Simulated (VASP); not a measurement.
Computed with PBEsol GGA, VASP's PBE PAW potentials (set 64) (plane waves; VASP 6.6.1).

VASP ran on this input.

KPOINTS:
```
Automatic mesh
0
Gamma
7 7 5
0 0 0
```

### KPOINTS_OPT
```
k-points along high-symmetry lines
15
Line-mode
Reciprocal
  0.000000   0.000000   0.000000 ! GAMMA
  0.500000   0.500000   0.000000 ! S

  0.000000   0.000000   0.000000 ! GAMMA
  0.000000   0.000000   0.500000 ! Z

  0.000000   0.000000   0.000000 ! GAMMA
  0.500000   0.000000   0.000000 ! X

  0.000000   0.000000   0.000000 ! GAMMA
  0.000000   0.500000   0.000000 ! Y

  0.000000   0.000000   0.000000 ! GAMMA
  0.500000   0.000000   0.500000 ! U

  0.000000   0.000000   0.000000 ! GAMMA
  0.000000   0.500000   0.500000 ! T

  0.500000   0.500000   0.000000 ! S
  0.500000   0.500000   0.500000 ! R

  0.000000   0.000000   0.500000 ! Z
  0.500000   0.500000   0.500000 ! R
```

INCAR:
```
# general
SYSTEM  =  SiC
PREC    =  Accurate
ENCUT   =  520
LREAL   =  .FALSE.
LASPH   =  .TRUE.

# electronic loop
EDIFF   =  1E-6
NELM    =  100
ALGO    =  Normal

# smearing
ISMEAR  =  0
SIGMA   =  0.05

# functional
GGA     =  PS

# ions
ISIF    =  2

# output
LWAVE   =  .TRUE.
LCHARG  =  .FALSE.
LORBIT  =  11
```

### POSCAR
```
SiC
1
    3.1446457200     0.0000000000     0.0000000000
    0.0000000000     3.0829860000     0.0000000000
    0.0000000000     0.0000000000     4.3254708420
Si C
2 2
Direct
  0.0000000000   0.0000000000   0.0009720396
  0.5000000000   0.5000000000   0.5009720396
  0.5000000000   0.0000000000   0.2490279604
  0.0000000000   0.5000000000   0.7490279604
```

POTCAR, in this order: Si C (PBE.64 set). Program: vasp_std.

The resulting files:

OSZICAR:
```
       N       E                     dE             d eps       ncg     rms          rms(c)
DAV:   1     0.353651801176E+02    0.35365E+02   -0.73910E+03  1152   0.116E+03
DAV:   2    -0.322752279410E+02   -0.67640E+02   -0.62565E+02  1676   0.190E+02
DAV:   3    -0.352937249564E+02   -0.30185E+01   -0.30024E+01  1496   0.401E+01
DAV:   4    -0.353288918006E+02   -0.35167E-01   -0.35134E-01  1456   0.502E+00
DAV:   5    -0.353294909462E+02   -0.59915E-03   -0.59903E-03  1456   0.614E-01    0.122E+01
DAV:   6    -0.319437531289E+02    0.33857E+01   -0.97578E+00  1440   0.198E+01    0.555E+00
DAV:   7    -0.318346701206E+02    0.10908E+00   -0.91960E-01  1524   0.634E+00    0.238E+00
DAV:   8    -0.318072529775E+02    0.27417E-01   -0.57578E-02  1372   0.172E+00    0.503E-01
DAV:   9    -0.318048288280E+02    0.24241E-02   -0.74504E-03  1440   0.614E-01    0.126E-01
DAV:  10    -0.318049324192E+02   -0.10359E-03   -0.52507E-04  1396   0.173E-01    0.565E-02
DAV:  11    -0.318049326643E+02   -0.24507E-06   -0.41767E-05  1452   0.557E-02    0.132E-02
DAV:  12    -0.318049329457E+02   -0.28137E-06   -0.26422E-06  1316   0.122E-02
   1 F= -.31804933E+02 E0= -.31804933E+02  d E =-.470722E-14
       N       E                     dE             ncg
       N       E                     dE             ncg
       N       E                     dE             ncg
```

**OUTCAR**
```
------------------------ aborting loop because EDIFF is reached ----------------------------------------
  FORCE on cell =-STRESS in cart. coord.  units (eV):
  Direction    XX          YY          ZZ          XY          YZ          ZX
  --------------------------------------------------------------------------------------
  Total       -2.2776574      0.1494080      0.0293108      0.0000000      0.0000000      0.0000000
  in kB      -87.0206495      5.7083129      1.1198541      0.0000000      0.0000000      0.0000000
  external PRESSURE =     -26.7308275 kB  Pullay stress =       0.0000000 kB
  volume of cell :       41.94
      direct lattice vectors                 reciprocal lattice vectors
     3.144645720  0.000000000  0.000000000     0.318000846  0.000000000  0.000000000
     0.000000000  3.082986000  0.000000000     0.000000000  0.324360863  0.000000000
     0.000000000  0.000000000  4.325470842     0.000000000  0.000000000  0.231188704
  FREE ENERGIE OF THE ION-ELECTRON SYSTEM (eV)
  ---------------------------------------------------
  free  energy   TOTEN  =       -31.8049329457 eV

  energy  without entropy=      -31.8049329457  energy(sigma->0) =      -31.80493295

 total charge

# of ion       s       p       d       tot
------------------------------------------
    1        0.707   0.963   0.000   1.670
    2        0.707   0.963   0.000   1.670
    3        0.831   1.687   0.000   2.518
    4        0.831   1.687   0.000   2.518
--------------------------------------------------
tot          3.077   5.300   0.000   8.376
```
(Selected blocks of OUTCAR.)

The compound is SiC in the zinc blende structure. This cell is a film held at an in-plane strain of +2 % and +0 %.
